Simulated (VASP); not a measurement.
# BO in VASP: a series of runs

BO is run at these levels: PBE, HSE06; tasks: single point.

Everything below comes from runs of VASP 6.6.1. Logs are shortened: lines on timing, memory, paths and dates and some standing lists are left out, and cuts for length are marked.

**1. The cell of the first run**

The cell holds a slab with vacuum, 4 atoms: a = 2.442 Å, b = 2.442 Å, c = 29.000 Å, α = 90.00°, β = 90.00°, γ = 120.00°.

**2. Single point, PBE**

The input, INCAR:

```
SYSTEM = BO
  PREC = Accurate
  ENCUT = 520
  EDIFF = 1E-6
  ISMEAR = 0
  SIGMA = 0.01
  LREAL = .FALSE.
  LASPH = .TRUE.
  NELM = 80
  ALGO = Normal
  ISIF = 2
  LWAVE = .FALSE.
  LCHARG = .TRUE.
  LDIPOL = .TRUE.
  IDIPOL = 3
  DIPOL = 0.5 0.5 0.500
  GGA = PE
  LELF = .TRUE.
  LVHAR = .TRUE.
  LVACPOTAV = .TRUE.
  NBANDS = 17
  LUSENCCL = .FALSE.
```

The input, KPOINTS:

```
Automatic mesh
0
G
  9 9 1
  0 0 0
```

The input, POSCAR:

```
BO
1.0
    2.4422262060      0.0000000000      0.0000000000
   -1.2211131030      2.1150299362      0.0000000000
    0.0000000000      0.0000000000     29.0000000000
B O
2 2
Direct
    0.3333333333      0.6666666667      0.5305535553
    0.3333333333      0.6666666667      0.4694464447
    0.6666666667      0.3333333333      0.5503965249
    0.6666666667      0.3333333333      0.4496034751
```

Potentials or basis: VASP PAW PBE potentials, release 64 (B, O).

The run is started by

```sh
$ cat potpaw_PBE.64/B/POTCAR potpaw_PBE.64/O/POTCAR > POTCAR
$ mpirun -np 1 vasp_std > vasp.out
```

OUTCAR:

```text
SYSTEM = BO
   PREC = Accurate
   ENCUT = 520
   EDIFF = 1E-6
   ISMEAR = 0
   LREAL = .FALSE.
   LASPH = .TRUE.
   NELM = 80
   ISIF = 2
   GGA = PE

 ion  position               nearest neighbor table
   1  0.333  0.667  0.531-   3 1.52   3 1.52   3 1.52   2 1.77
   2  0.333  0.667  0.469-   4 1.52   4 1.52   4 1.52   1 1.77
   3  0.667  0.333  0.550-   1 1.52   1 1.52   1 1.52
   4  0.667  0.333  0.450-   2 1.52   2 1.52   2 1.52

  LATTYP: Found a hexagonal cell.
 ALAT       =     2.4422262060
 C/A-ratio  =    11.8744119315

  Lattice vectors:

 A1 = (   2.4422262060,   0.0000000000,   0.0000000000)
 A2 = (  -1.2211131030,   2.1150299362,   0.0000000000)
 A3 = (   0.0000000000,   0.0000000000,  29.0000000000)

Analysis of symmetry for initial positions (statically):
=====================================================================
 Subroutine PRICEL returns:
 Original cell was already a primitive cell.

 Routine SETGRP: Setting up the symmetry group for a
 hexagonal supercell.

 Subroutine GETGRP returns: Found 12 space group operations
 (whereof 12 operations were pure point group operations)
 out of a pool of 24 trial point group operations.

The static configuration has the point symmetry D_3h.

Analysis of symmetry for dynamics (positions and initial velocities):
=====================================================================
 Subroutine PRICEL returns:
 Original cell was already a primitive cell.

 Routine SETGRP: Setting up the symmetry group for a
 hexagonal supercell.

 Subroutine GETGRP returns: Found 12 space group operations
 (whereof 12 operations were pure point group operations)
 out of a pool of 24 trial point group operations.

The dynamic configuration has the point symmetry D_3h.

 Subroutine INISYM returns: Found 12 space group operations
 (whereof 12 operations are pure point group operations),
 and found     1 'primitive' translations

----------------------------------------------------------------------------------------

                                     Primitive cell

  volume of cell :     149.7961

  direct lattice vectors                    reciprocal lattice vectors
     2.442226206  0.000000000  0.000000000     0.409462480  0.236403273 -0.000000000
[... 79 lines left out ...]
   EDIFFG = 0.1E-04   stopping-criterion for IOM
   NSW    =      0    number of steps for IOM
   IBRION =     -1    ionic relax: 0-MD 1-quasi-New 2-CG
   NFREE  =      0    steps in history (QN), initial steepest desc. (CG)
   ISIF   =      2    stress and relaxation
   ISYM   =      2    0-nonsym 1-usesym 2-fastsym
   POTIM  = 0.5000    time-step for ionic-motion
   TEBEG  =    0.0;   TEEND  =   0.0 temperature during run
   PSTRESS=    0.0 pullay stress
   NELECT =      18.0000    total number of electrons
   NUPDOWN=      -1.0000    fix difference up-down
   EMIN   =  10.00;   EMAX   =-10.00  energy-range for DOS
   EFERMI =   0.00;   METHOD = LEGACY
   ISMEAR =     0;   SIGMA  =   0.01  broadening in eV -4-tet -1-fermi 0-gaus
   EFERMI_NEDOS =   21; number of points for ismear=-14 and -15
   IALGO  =     38    algorithm
   IMIX   =      4    mixing-type and parameters
     AMIX     =   0.40;   BMIX     =  1.00
     AMIX_MAG =   1.60;   BMIX_MAG =  1.00
  volume/ion in A,a.u.               =      37.45       252.72
  Fermi-wavevector in a.u.,A,eV,Ry     =   0.807853  1.526620  8.879516  0.652626
  Thomas-Fermi vector in A             =   1.916549
   LORBIT       =      0    0 simple, 1 ext, 2 COOP (PROOUT), +10 PAW based schemes
   GGA     = PE    functional components
   LHFCALC =     F    Hartree Fock is set to
   AEXX    =    0.0000 exact exchange contribution
   IVDW    =     0    specifies the selected vdW correction
   LEPSILON=     F    determine dielectric tensor
   LRPA    =     F    only Hartree local field effects (RPA)
 non-spin polarized calculation
 Gauss-broadening in eV      SIGMA  =   0.01
  energy-cutoff  :      520.00
  volume of cell :      149.80
 maximum number of plane-waves:      4090
 NGX is ok and might be reduce to    18
   NGX =  9   NGY =  9   NGZ =107

 number of electron      18.0000010 magnetization

 dipolmoment           0.000000      0.000000      0.000000 electrons x Angstroem

 Free energy of the ion-electron system (eV)
  ---------------------------------------------------
  ext. energy  EPLUGINS =         0.00000000
  ---------------------------------------------------
  free energy    TOTEN  =       -30.29804660 eV

  energy without entropy =      -30.29804660  energy(sigma->0) =      -30.29804660

 E-fermi :  -4.4025     XC(G=0):  -2.5691

 val. band max:       -4.4847090521   @ k =   0.1111   0.1111   0.0000
 cond. band min:       0.3486191861   @ k =   0.4444   0.0000   0.0000
 fundamental gap:      4.8333282382
 Fermi energy:        -4.4025119238

 k-point     1 :       0.0000    0.0000    0.0000
  band No.  band energies     occupation
      1     -27.4437      2.00000
      2     -26.9373      2.00000
      3     -14.1104      2.00000
      4      -9.6932      2.00000
      5      -8.0195      2.00000
      6      -8.0195      2.00000
[... 217 lines left out ...]
      4     -13.9991      2.00000
      5     -13.4794      2.00000
      6     -13.3065      2.00000
[... 9 lines left out ...]
     16      10.9414      0.00000
     17      11.1998      0.00000

------------------------ aborting loop because EDIFF is reached ----------------------------------------

  FORCE on cell =-STRESS in cart. coord.  units (eV):
  Direction    XX          YY          ZZ          XY          YZ          ZX
  --------------------------------------------------------------------------------------
  -------------------------------------------------------------------------------------
  Total        0.2489623      0.2489623     -0.0422604      0.0000000      0.0000000      0.0000000
  in kB        2.6628318      2.6628318     -0.4520052      0.0000000      0.0000000      0.0000000
  external PRESSURE =       1.6245528 kB  Pullay stress =       0.0000000 kB

 VOLUME and BASIS-vectors are now :
 -----------------------------------------------------------------------------
  energy-cutoff  :      520.00
  volume of cell :      149.80
      direct lattice vectors                 reciprocal lattice vectors
     2.442226206  0.000000000  0.000000000     0.409462480  0.236403273 -0.000000000
    -1.221113103  2.115029936  0.000000000     0.000000000  0.472806547  0.000000000
     0.000000000  0.000000000 29.000000000     0.000000000 -0.000000000  0.034482759

 POSITION                                       TOTAL-FORCE (eV/Angst)
 -----------------------------------------------------------------------------------
     -0.00000      1.41002     15.38605         0.000000      0.000000      0.002706
     -0.00000      1.41002     13.61395         0.000000     -0.000000     -0.002706
      1.22111      0.70501     15.96150        -0.000000      0.000000      0.005427
      1.22111      0.70501     13.03850        -0.000000     -0.000000     -0.005427
 -----------------------------------------------------------------------------------
    total drift:                               -0.000001      0.000000      0.000000

  FREE ENERGIE OF THE ION-ELECTRON SYSTEM (eV)
  ---------------------------------------------------
  free  energy   TOTEN  =       -30.2980465990 eV

  energy  without entropy=      -30.2980465990  energy(sigma->0) =      -30.29804660

 vacuum level on the upper side and lower side of the slab         2.208         2.208
```

Run time: 25 s. Hardware: 1 × NVIDIA H100 80GB with 1 thread of AMD EPYC 7R13 (Zen 3), shared host; peak memory 1.3 GiB.

Results:

```yaml
Free_energy: -30.2980 eV
Largest_force: 0.005 eV/Å
Band_gap_on_the_k_mesh: 4.83 eV (least direct gap 5.92 eV)
```

Forces on the atoms (eV/Å):
```
B    0.000  0.000  0.003
B    0.000  0.000 -0.003
O    0.000  0.000  0.005
O    0.000  0.000 -0.005
```

Levels at points of the mesh, in eV from the valence-band top:
```csv
k point,band 7,band 8,band 9,band 10,band 11,band 12
"(0.00, 0.00, 0.00)",-3.35,-3.35,-0.29,6.17,6.33,6.76
```

**3. Single point, HSE06**

POSCAR is that of step 2.

The input, INCAR.step1:

```
  PREC = Accurate
  ENCUT = 520
  EDIFF = 1E-5
  ISMEAR = 0
  SIGMA = 0.01
  LREAL = F
  LASPH = T
  NELM = 80
  ALGO = Normal
  ISIF = 2
  LWAVE = T
  LCHARG = F
  LDIPOL = T
  IDIPOL = 3
  DIPOL = 0.5 0.5 0.500
  NBANDS = 17
  GGA = PE
  LUSENCCL = F
```

The input, INCAR.step2:

```
  PREC = Accurate
  ENCUT = 520
  EDIFF = 1E-6
  ISMEAR = 0
  SIGMA = 0.01
  LREAL = F
  LASPH = T
  NELM = 80
  ALGO = Normal
  ISIF = 2
  LWAVE = F
  LCHARG = F
  LDIPOL = T
  IDIPOL = 3
  DIPOL = 0.5 0.5 0.500
  GGA = PE
  LHFCALC = T
  HFSCREEN = 0.2079
  PRECFOCK = Normal
  NBANDS = 17
  ISTART = 1
  LUSENCCL = F
```

The input, KPOINTS:

```
regular mesh
0
Gamma
  9 9 1
```

Potentials or basis: VASP PAW PBE potentials, release 64 (B, O).

The run is started by

```sh
$ cat potpaw_PBE.64/B/POTCAR potpaw_PBE.64/O/POTCAR > POTCAR
$ cp INCAR.step1 INCAR
$ mpirun -np 1 vasp_std > vasp.out
$ cp INCAR.step2 INCAR
$ mpirun -np 1 vasp_std > vasp.out
```

OUTCAR:

```text
PREC = Accurate
   ENCUT = 520
   EDIFF = 1E-6
   ISMEAR = 0
   LREAL = F
   LASPH = T
   NELM = 80
   ISIF = 2
   GGA = PE
   LHFCALC = T
   HFSCREEN = 0.2079
   PRECFOCK = Normal
   ISTART = 1

 ion  position               nearest neighbor table
   1  0.333  0.667  0.531-   3 1.52   3 1.52   3 1.52   2 1.77
   2  0.333  0.667  0.469-   4 1.52   4 1.52   4 1.52   1 1.77
   3  0.667  0.333  0.550-   1 1.52   1 1.52   1 1.52
   4  0.667  0.333  0.450-   2 1.52   2 1.52   2 1.52

  LATTYP: Found a hexagonal cell.
 ALAT       =     2.4422262060
 C/A-ratio  =    11.8744119315

  Lattice vectors:

 A1 = (   2.4422262060,   0.0000000000,   0.0000000000)
 A2 = (  -1.2211131030,   2.1150299362,   0.0000000000)
 A3 = (   0.0000000000,   0.0000000000,  29.0000000000)

Analysis of symmetry for initial positions (statically):
=====================================================================
 Subroutine PRICEL returns:
 Original cell was already a primitive cell.

 Routine SETGRP: Setting up the symmetry group for a
 hexagonal supercell.

 Subroutine GETGRP returns: Found 12 space group operations
[... 173 lines left out ...]

 k-point     1 :       0.0000    0.0000    0.0000
  band No.  band energies     occupation
      1     -30.4261      2.00000
      2     -29.8918      2.00000
      3     -16.0605      2.00000
      4     -11.3095      2.00000
      5      -9.2306      2.00000
      6      -9.2306      2.00000
[... 217 lines left out ...]
      4     -15.6954      2.00000
      5     -15.1739      2.00000
      6     -14.8994      2.00000
[... 9 lines left out ...]
     16      11.7577      0.00000
     17      12.3497      0.00000

------------------------ aborting loop because EDIFF is reached ----------------------------------------

 vacuum level on the upper side and lower side of the slab       (xc-potential included)        -0.006        -0.006

  FORCE on cell =-STRESS in cart. coord.  units (eV):
  Direction    XX          YY          ZZ          XY          YZ          ZX
  --------------------------------------------------------------------------------------
  -------------------------------------------------------------------------------------
  Total       -1.3532507     -1.3532507     -0.8444697      0.0000000      0.0000000      0.0000000
  in kB      -14.4739954    -14.4739954     -9.0322142      0.0000000      0.0000000      0.0000000
  external PRESSURE =     -12.6600683 kB  Pullay stress =       0.0000000 kB

 VOLUME and BASIS-vectors are now :
 -----------------------------------------------------------------------------
  energy-cutoff  :      520.00
  volume of cell :      149.80
      direct lattice vectors                 reciprocal lattice vectors
     2.442226206  0.000000000  0.000000000     0.409462480  0.236403273 -0.000000000
    -1.221113103  2.115029936  0.000000000     0.000000000  0.472806547  0.000000000
     0.000000000  0.000000000 29.000000000     0.000000000 -0.000000000  0.034482759

 POSITION                                       TOTAL-FORCE (eV/Angst)
 -----------------------------------------------------------------------------------
     -0.00000      1.41002     15.38605         0.000000      0.000000      0.378687
     -0.00000      1.41002     13.61395         0.000000      0.000000     -0.378687
      1.22111      0.70501     15.96150        -0.000000     -0.000000     -0.496925
      1.22111      0.70501     13.03850        -0.000000     -0.000000      0.496925
 -----------------------------------------------------------------------------------
    total drift:                               -0.000007      0.000009      0.000004

  FREE ENERGIE OF THE ION-ELECTRON SYSTEM (eV)
  ---------------------------------------------------
  free  energy   TOTEN  =       -36.2180563282 eV

  energy  without entropy=      -36.2180563282  energy(sigma->0) =      -36.21805633

 vacuum level on the upper side and lower side of the slab         2.202         2.202
```

OSZICAR.step1:

```text
N       E                     dE             d eps       ncg     rms          rms(c)
DAV:   1     0.146317647153E+03    0.14632E+03   -0.74775E+03   432   0.812E+02
DAV:   2    -0.163098554755E+02   -0.16263E+03   -0.13807E+03   589   0.195E+02
DAV:   3    -0.314390269669E+02   -0.15129E+02   -0.15059E+02   571   0.746E+01
[... 11 lines left out ...]
DAV:  15    -0.302979218879E+02   -0.89529E-04   -0.68042E-06   434   0.158E-02    0.300E-03
DAV:  16    -0.302979963746E+02   -0.74487E-04   -0.68774E-06   400   0.846E-03    0.944E-04
DAV:  17    -0.302980232983E+02   -0.26924E-04   -0.19249E-06   434   0.439E-03    0.785E-04
DAV:  18    -0.302980368076E+02   -0.13509E-04   -0.53348E-07   407   0.298E-03    0.741E-04
DAV:  19    -0.302980435134E+02   -0.67058E-05   -0.39702E-07   407   0.213E-03
   1 F= -.30298044E+02 E0= -.30298044E+02  d E =-.372460E-33
```

Run time: 17 min. Hardware: 1 × NVIDIA H100 80GB with 1 thread of AMD EPYC 7R13 (Zen 3), shared host; peak memory 1.3 GiB.

Results:

```
Free energy            : -36.2181 eV
Largest force          : 0.497 eV/Å
Band gap on the k mesh : 6.35 eV (least direct gap 7.57 eV)
```

Forces in eV/Å, atoms in the order of the input:
```
B    0.000  0.000  0.379
B    0.000  0.000 -0.379
O    0.000  0.000 -0.497
O    0.000  0.000  0.497
```

Caveat: the PAW data sets were made with another functional, which shifts forces and pressure a little.
